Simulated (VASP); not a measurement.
The input files of a VASP run:

File POSCAR:
```
ZrS2
1
    1.8666000000    -3.2330460000     0.0000000000
    1.8666000000     3.2330460000     0.0000000000
    0.0000000000     0.0000000000     5.9364000000
Zr S
1 2
Direct
  0.0244113592   0.0398766511   0.0000000000
  0.3333330000   0.6666670000   0.2500000000
  0.6666670000   0.3333330000   0.7500000000
```

### KPOINTS
```
Automatic mesh
0
Gamma
5 5 3
0 0 0
```

INCAR:
```
SYSTEM = ZrS2
PREC = Accurate
ENCUT = 400
EDIFF = 1E-6
NELM = 100
ALGO = Normal
LREAL = .FALSE.
LASPH = .TRUE.
ISMEAR = 0
SIGMA = 0.05
GGA = PE
LMAXMIX = 4
LWAVE = .FALSE.
LCHARG = .FALSE.
ISIF = 2
IBRION = 2
NSW = 2
EDIFFG = -0.01
```

POTCAR, in this order: Zr_sv S (PBE.64 set). Program: vasp_std.

The run wrote:

standard output:
```
 POSCAR found type information on POSCAR ZrS
 POSCAR found :  2 types and       3 ions
 Reading from existing POTCAR
 Reading from existing POTCAR
 LDA part: xc-table for (Slater+PW92), standard interpolation
 POSCAR, INCAR and KPOINTS ok, starting setup
 WAVECAR not read
 entering main loop
       N       E                     dE             d eps       ncg     rms          rms(c)
DAV:   1     0.143152591003E+03    0.14315E+03   -0.10378E+04  1216   0.112E+03
DAV:   2    -0.152309402782E+02   -0.15838E+03   -0.15634E+03  1592   0.287E+02
DAV:   3    -0.235336129747E+02   -0.83027E+01   -0.82923E+01  2232   0.603E+01
DAV:   4    -0.236326833967E+02   -0.99070E-01   -0.99053E-01  1688   0.680E+00
DAV:   5    -0.236351460508E+02   -0.24627E-02   -0.24626E-02  1968   0.825E-01    0.150E+01
DAV:   6    -0.213805346815E+02    0.22546E+01   -0.10042E+01  1448   0.169E+01    0.775E+00
DAV:   7    -0.213299275680E+02    0.50607E-01   -0.61443E-01  1864   0.482E+00    0.366E+00
DAV:   8    -0.213310007052E+02   -0.10731E-02   -0.97899E-02  1744   0.210E+00    0.691E-01
DAV:   9    -0.213324808467E+02   -0.14801E-02   -0.11421E-02  1752   0.758E-01    0.476E-01
DAV:  10    -0.213328149235E+02   -0.33408E-03   -0.15477E-03  1768   0.302E-01    0.155E-01
DAV:  11    -0.213328151103E+02   -0.18673E-06   -0.18768E-04  1512   0.801E-02    0.538E-02
DAV:  12    -0.213328428332E+02   -0.27723E-04   -0.73591E-05  1736   0.562E-02    0.290E-02
DAV:  13    -0.213328428726E+02   -0.39430E-07   -0.28983E-06  1384   0.108E-02
   1 F= -.21332843E+02 E0= -.21332843E+02  d E =-.213328E+02
 curvature:   0.00 expect dE= 0.000E+00 dE for cont linesearch  0.000E+00
 trial: gam= 0.00000 g(F)=  0.373E-01 g(S)=  0.000E+00 ort = 0.000E+00 (trialstep = 0.100E+01)
 search vector abs. value=  0.373E-01
 bond charge predicted
       N       E                     dE             d eps       ncg     rms          rms(c)
DAV:   1    -0.213555186412E+02   -0.22676E-01   -0.22885E+00  1216   0.106E+01    0.103E+00
DAV:   2    -0.213627279202E+02   -0.72093E-02   -0.85060E-02  1576   0.211E+00    0.411E-01
DAV:   3    -0.213623957726E+02    0.33215E-03   -0.12443E-03  1752   0.233E-01    0.294E-01
DAV:   4    -0.213623078842E+02    0.87888E-04   -0.99273E-04  1672   0.170E-01    0.620E-02
DAV:   5    -0.213623094208E+02   -0.15366E-05   -0.94875E-05  1680   0.603E-02    0.251E-02
DAV:   6    -0.213623089742E+02    0.44660E-06   -0.58405E-06  1448   0.156E-02
   2 F= -.21362309E+02 E0= -.21362309E+02  d E =-.294661E-01
 trial-energy change:   -0.029466  1 .order   -0.029394   -0.037318   -0.021470
 step:   2.2754(harm=  2.3547)  dis= 0.06635  next Energy=   -21.376150 (dE=-0.433E-01)
```

OUTCAR:
```
------------------------ aborting loop because EDIFF is reached ----------------------------------------
  FORCE on cell =-STRESS in cart. coord.  units (eV):
  Direction    XX          YY          ZZ          XY          YZ          ZX
  --------------------------------------------------------------------------------------
  Total       -1.1044179     -1.1725441     -0.3366083      0.0312873      0.0721309      0.0685903
  in kB      -24.6960632    -26.2194429     -7.5269513      0.6996199      1.6129311      1.5337593
  external PRESSURE =     -19.4808191 kB  Pullay stress =       0.0000000 kB
  volume of cell :       71.65
      direct lattice vectors                 reciprocal lattice vectors
     1.866600000 -3.233046000  0.000000000     0.267866710 -0.154652919  0.000000000
     1.866600000  3.233046000  0.000000000     0.267866710  0.154652919  0.000000000
     0.000000000  0.000000000  5.936400000     0.000000000  0.000000000  0.168452261
 POSITION                                       TOTAL-FORCE (eV/Angst)
 -----------------------------------------------------------------------------------
      0.11069      0.04612      5.93515        -0.210988     -0.087549      0.014174
      1.87333      1.08168      1.45619         0.127579      0.067163     -0.319934
      1.86917     -1.07780      4.48146         0.083408      0.020386      0.305760
 -----------------------------------------------------------------------------------
    total drift:                               -0.000004     -0.000004      0.000090
  FREE ENERGIE OF THE ION-ELECTRON SYSTEM (eV)
  ---------------------------------------------------
  free  energy   TOTEN  =       -21.3623089742 eV

  energy  without entropy=      -21.3623089742  energy(sigma->0) =      -21.36230897
```
(Selected blocks of OUTCAR.)

Problem. From input and log, find the fault in this run and mend it.

Solution. The cause: NSW is too small for the relaxation to finish. The run did not converge; its last values are not results. Against the sound run, the energy per atom (σ→0) goes up by 0.008 eV/atom; the pressure falls by 1.35 GPa; the largest force rises by 0.342 eV/Å. To mend it, set NSW = 40.

The mended run (PBE GGA, plane waves, VASP's PBE PAW potentials (set 64)) converges, and its OSZICAR ends with
```
   9 F= -.21387367E+02 E0= -.21387367E+02  d E =-.109430E-03
```

The compound is ZrS2 in the 1T layered structure. In the starting cell atoms are displaced from their ideal sites.
